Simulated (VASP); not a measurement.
All values below come from PBE GGA with D3 dispersion (Becke-Johnson damping), VASP's PBE PAW potentials (set 64) (plane waves; VASP).

VASP ran on this input.

### KPOINTS
```
Automatic mesh
0
Gamma
5 5 1
0 0 0
```

### INCAR
```
ENCUT = 350
GGA = PE   # PBE
ALGO = Normal   # blocked Davidson
LDIPOL = .True.
IDIPOL = 3
LASPH = .True.   # aspherical one-centre terms
SYMPREC = 1E-4
LORBIT = 11   # lm-projected
LCHARG = .False.
IVDW = 12
NELM = 100   # most electronic steps
ISPIN = 2   # spin-polarised
LWAVE = .False.
ISMEAR = 1
NELMIN = 4
DIPOL = 0.5 0.5 0.5
EDIFF = 1E-6   # SCF stop (eV)
MAGMOM = 0.7 0.7 0.7 0.7 0.7 0.7 0.7 0.7 0.7 0.7 0.7 0.7 0.7 0.7 0.7 0.7 0.7 0.7 0.7 0.7 0.7 0.7 0.7 0.7 0.7 0.7 0.7 0.7 0.0 0.0 0.0 0.0 0.0 0.0 0.0 0.0 0.0 0.0 0.0 0.0
LMAXMIX = 4   # l cut-off of mixed one-centre charges
SIGMA = 0.1
SYSTEM = MoS2 on Ni
LVHAR = .True.
LREAL = Auto
PREC = Normal
```

**POSCAR**
```
MoS2 on Ni
1
    6.3200000000     0.0000000000     0.0000000000
   -3.1600000000     5.4732800000     0.0000000000
    0.0000000000     0.0000000000    27.1702190000
Ni Mo S
28 4 8
Direct
  0.0000000000   0.0000000000   0.2757011877
  0.2378567826   0.0483138022   0.3532952367
  0.1895424704   0.2403164822   0.4304352425
  0.0000000000   0.0000000000   0.5026194286
  0.1431555528   0.4284926225   0.2761356824
  0.3814368494   0.4787107457   0.3543757349
  0.3333330000   0.6666670000   0.4381876183
  0.1426515245   0.4236210497   0.5157235313
  0.2853370697   0.8568444472   0.2761356824
  0.5212892543   0.9027261037   0.3543757349
  0.4727010606   0.0939095659   0.4316243043
  0.2809695252   0.8573484755   0.5157235313
  0.4287145669   0.2857359259   0.2763798172
  0.6666670000   0.3333330000   0.3541206498
  0.6212085054   0.5272989394   0.4316243043
  0.4297416441   0.2875821295   0.5044692728
  0.5715073775   0.7146629303   0.2761356824
  0.8104570196   0.7621432174   0.3532952367
  0.7596835178   0.9492259880   0.4304352425
  0.5763789503   0.7190304748   0.5157235313
  0.7142640741   0.1429786411   0.2763798172
  0.9516861978   0.1895429804   0.3532952367
  0.9060904341   0.3787914946   0.4316243043
  0.7124178705   0.1421595146   0.5044692728
  0.8570213589   0.5712854331   0.2763798172
  0.0972738963   0.6185631506   0.3543757349
  0.0507740120   0.8104575296   0.4304352425
  0.8578404854   0.5702583559   0.5044692728
  0.3356134385   0.1660768068   0.6554120714
  0.3333330000   0.6666670000   0.6550480707
  0.8339231932   0.1695376317   0.6554120714
  0.8304623683   0.6643865615   0.6554120714
  0.1606055848   0.3315513228   0.7140517306
  0.1616570928   0.3367456877   0.5954547525
  0.1709467380   0.8393944152   0.7140517306
  0.1750895950   0.8383429072   0.5954547525
  0.6666670000   0.3333330000   0.7129035004
  0.6666670000   0.3333330000   0.5966704148
  0.6684486772   0.8290532620   0.7140517306
  0.6632543123   0.8249104050   0.5954547525
```

POTCAR, in this order: Ni Mo S (PBE.64 set). Program: vasp_std. Read from the step before: WAVECAR.

The resulting files:

**OSZICAR**
```
       N       E                     dE             d eps       ncg     rms          rms(c)
DAV:   1    -0.231969364313E+03   -0.23197E+03   -0.10161E-02  7135   0.883E-01    0.160E+00
DAV:   2    -0.237064056560E+03   -0.50947E+01   -0.48787E+00  6059   0.282E+01    0.369E+01
DAV:   3    -0.231947645175E+03    0.51164E+01   -0.32627E+00  5614   0.254E+01    0.460E+00
DAV:   4    -0.231956493185E+03   -0.88480E-02   -0.11160E-01  6206   0.385E+00    0.108E+00
DAV:   5    -0.231967708690E+03   -0.11216E-01   -0.32348E-02  5041   0.163E+00    0.119E+00
DAV:   6    -0.231961997880E+03    0.57108E-02   -0.18640E-02  4844   0.142E+00    0.531E-01
DAV:   7    -0.231962605234E+03   -0.60735E-03   -0.34370E-03  5598   0.505E-01    0.774E-01
DAV:   8    -0.231962536465E+03    0.68770E-04   -0.19475E-03  4556   0.204E-01    0.768E-01
DAV:   9    -0.231962374973E+03    0.16149E-03   -0.13364E-04  4968   0.691E-02    0.743E-01
DAV:  10    -0.231962114025E+03    0.26095E-03   -0.12261E-04  5536   0.136E-01    0.678E-01
DAV:  11    -0.231962178872E+03   -0.64848E-04   -0.11477E-04  4846   0.140E-01    0.668E-01
DAV:  12    -0.231962185636E+03   -0.67634E-05   -0.12002E-04  5036   0.133E-01    0.616E-01
DAV:  13    -0.231962448568E+03   -0.26293E-03   -0.32082E-04  5005   0.211E-01    0.596E-01
DAV:  14    -0.231962682781E+03   -0.23421E-03   -0.42224E-04  5007   0.215E-01    0.527E-01
DAV:  15    -0.231962671735E+03    0.11046E-04   -0.23178E-04  5326   0.145E-01    0.454E-01
DAV:  16    -0.231962672483E+03   -0.74762E-06   -0.17940E-04  5932   0.132E-01    0.325E-01
DAV:  17    -0.231962709999E+03   -0.37516E-04   -0.11237E-04  6032   0.846E-02    0.289E-01
DAV:  18    -0.231962657035E+03    0.52963E-04   -0.14685E-04  4970   0.106E-01    0.176E-01
DAV:  19    -0.231962664983E+03   -0.79479E-05   -0.86147E-05  5248   0.850E-02    0.137E-01
DAV:  20    -0.231962650488E+03    0.14495E-04   -0.52511E-05  4924   0.706E-02    0.811E-02
DAV:  21    -0.231962663957E+03   -0.13469E-04   -0.16403E-05  5031   0.337E-02    0.777E-02
DAV:  22    -0.231962665161E+03   -0.12042E-05   -0.62969E-06  4597   0.215E-02    0.669E-02
DAV:  23    -0.231962665525E+03   -0.36357E-06   -0.23985E-06  2817   0.123E-02
   1 F= -.24818927E+03 E0= -.24818930E+03  d E =0.913383E-04  mag=    16.9347
```

File OUTCAR:
```
------------------------ aborting loop because EDIFF is reached ----------------------------------------
 Edisp (eV)  -16.22661
  FORCE on cell =-STRESS in cart. coord.  units (eV):
  Direction    XX          YY          ZZ          XY          YZ          ZX
  --------------------------------------------------------------------------------------
  Total       9.98521     9.98521   -25.61209    -0.00003     0.00000     0.00000
  in kB      17.02198    17.02197   -43.66141    -0.00005     0.00000     0.00000
  external pressure =       -3.21 kB  Pullay stress =        0.00 kB
  volume of cell :      939.85
      direct lattice vectors                 reciprocal lattice vectors
     6.320000000  0.000000000  0.000000000     0.158227848  0.091352900  0.000000000
    -3.160000000  5.473280000  0.000000000     0.000000000  0.182705800  0.000000000
     0.000000000  0.000000000 27.170219000     0.000000000  0.000000000  0.036805003
 POSITION                                       TOTAL-FORCE (eV/Angst)
 -----------------------------------------------------------------------------------
      0.00000      0.00000      7.49086        -0.000000     -0.000000      0.342980
      1.35058      0.26443      9.59911         0.060117     -0.002474     -0.006127
      0.43851      1.31532     11.69502         0.105756      0.060815     -0.236397
      0.00000      0.00000     13.65628        -0.000000     -0.000000      0.157432
     -0.44929      2.34526      7.50267        -0.004237      0.015897      0.378349
      0.89795      2.62012      9.62847         0.070901     -0.065240      0.068418
     -0.00000      3.64886     11.90565        -0.000000     -0.000000     -0.026431
     -0.43708      2.31860     14.01232         0.114503     -0.163578      0.013122
     -0.90430      4.68975      7.50267         0.015886     -0.004279      0.378349
      0.44193      4.94087      9.62847         0.021049      0.094022      0.068418
      2.69072      0.51399     11.72733         0.083263     -0.051268     -0.312789
     -0.93349      4.69251     14.01232        -0.198914     -0.017374      0.013122
      1.80655      1.56391      7.50930         0.004127      0.004456      0.366601
      3.16000      1.82442      9.62154        -0.000000     -0.000000      0.000115
      2.25977      2.88605     11.72733        -0.086031     -0.046475     -0.312789
      1.80721      1.57402     13.70654         0.028247      0.084815      0.155735
      1.35359      3.91155      7.50267        -0.011648     -0.011618      0.378349
      2.71372      4.17142      9.59911        -0.032201     -0.050825     -0.006127
      1.80165      5.19538     11.69502        -0.105545      0.061180     -0.236397
      1.37058      3.93546     14.01232         0.084411      0.180951      0.013122
      4.06234      0.78256      7.50930        -0.005922      0.001346      0.366601
      5.41570      1.03742      9.59911        -0.027915      0.053300     -0.006127
      4.52951      2.07323     11.72733         0.002767      0.097742     -0.312789
      4.05326      0.77808     13.70654        -0.087576     -0.017944      0.155735
      3.61111      3.12681      7.50930         0.001796     -0.005802      0.366601
     -1.33989      3.38557      9.62847        -0.091949     -0.028782      0.068418
     -2.24015      4.43586     11.69502        -0.000211     -0.121994     -0.236397
      3.61954      3.12118     13.70654         0.059328     -0.066871      0.155735
      1.59627      0.90898     17.80769        -0.672921      0.383576     -0.320382
     -0.00000      3.64886     17.79780        -0.000000     -0.000000      0.342645
      4.73466      0.92793     17.80769         0.004274     -0.774555     -0.320382
      3.14906      3.63637     17.80769         0.668647      0.390979     -0.320382
     -0.03267      1.81467     19.40094         0.369669      0.145488     -0.603065
     -0.04244      1.84310     16.17864         0.155338      0.008762      0.246762
     -1.57210      4.59424     19.40094        -0.058838     -0.392887     -0.603065
     -1.54260      4.58849     16.17864        -0.070081     -0.138907      0.246762
      3.16000      1.82442     19.36974        -0.000000     -0.000000      0.063226
      3.16000      1.82442     16.21167        -0.000000     -0.000000     -0.130650
      1.60479      4.53764     19.40094        -0.310831      0.247399     -0.603065
      1.58505      4.51497     16.17864        -0.085257      0.130145      0.246762
 -----------------------------------------------------------------------------------
    total drift:                               -0.013445      0.007792     -0.047786
  FREE ENERGIE OF THE ION-ELECTRON SYSTEM (eV)
  ---------------------------------------------------
  free  energy   TOTEN  =      -248.1892739913 eV

  energy  without entropy=     -248.1893653296  energy(sigma->0) =     -248.18930444

 total charge

# of ion       s       p       d       tot
------------------------------------------
    1        0.520   0.434   8.319   9.272
    2        0.518   0.538   8.332   9.388
    3        0.523   0.549   8.336   9.409
    4        0.524   0.472   8.365   9.360
    5        0.518   0.433   8.317   9.269
    6        0.513   0.527   8.334   9.375
    7        0.502   0.512   8.325   9.339
    8        0.496   0.497   8.358   9.350
    9        0.518   0.433   8.317   9.269
   10        0.513   0.527   8.334   9.375
   11        0.519   0.542   8.337   9.399
   12        0.496   0.497   8.358   9.350
   13        0.519   0.434   8.317   9.270
   14        0.513   0.530   8.332   9.375
   15        0.519   0.542   8.337   9.399
   16        0.517   0.466   8.359   9.342
   17        0.518   0.433   8.317   9.269
   18        0.518   0.538   8.332   9.388
   19        0.523   0.549   8.336   9.409
   20        0.496   0.497   8.358   9.350
   21        0.519   0.434   8.317   9.270
   22        0.518   0.538   8.332   9.388
   23        0.519   0.542   8.337   9.399
   24        0.517   0.466   8.359   9.342
   25        0.519   0.434   8.317   9.270
   26        0.513   0.527   8.334   9.375
   27        0.523   0.549   8.336   9.409
   28        0.517   0.466   8.359   9.342
   29        0.404   0.577   4.407   5.389
   30        0.404   0.576   4.400   5.380
   31        0.404   0.577   4.407   5.389
   32        0.404   0.577   4.407   5.389
   33        1.365   2.319   0.000   3.684
   34        1.351   2.320   0.000   3.671
   35        1.365   2.319   0.000   3.684
   36        1.351   2.320   0.000   3.671
   37        1.365   2.334   0.000   3.698
   38        1.369   2.307   0.000   3.676
   39        1.365   2.319   0.000   3.684
   40        1.351   2.320   0.000   3.671
--------------------------------------------------
tot         26.924  34.774 251.035 312.734

...
```
(Selected blocks of OUTCAR.)

This is a single-point run, converged electronically, on a geometry that is not relaxed: forces reach 0.84 eV/Å.  The moments were started parallel, and other spin orders were not tried in this run.

The cell is a stack of two materials, an MoS2 layer on a nickel slab, on one in-plane lattice. The nickel is compressed in plane to fit the MoS2, so its moments and energy are those of a strained slab.
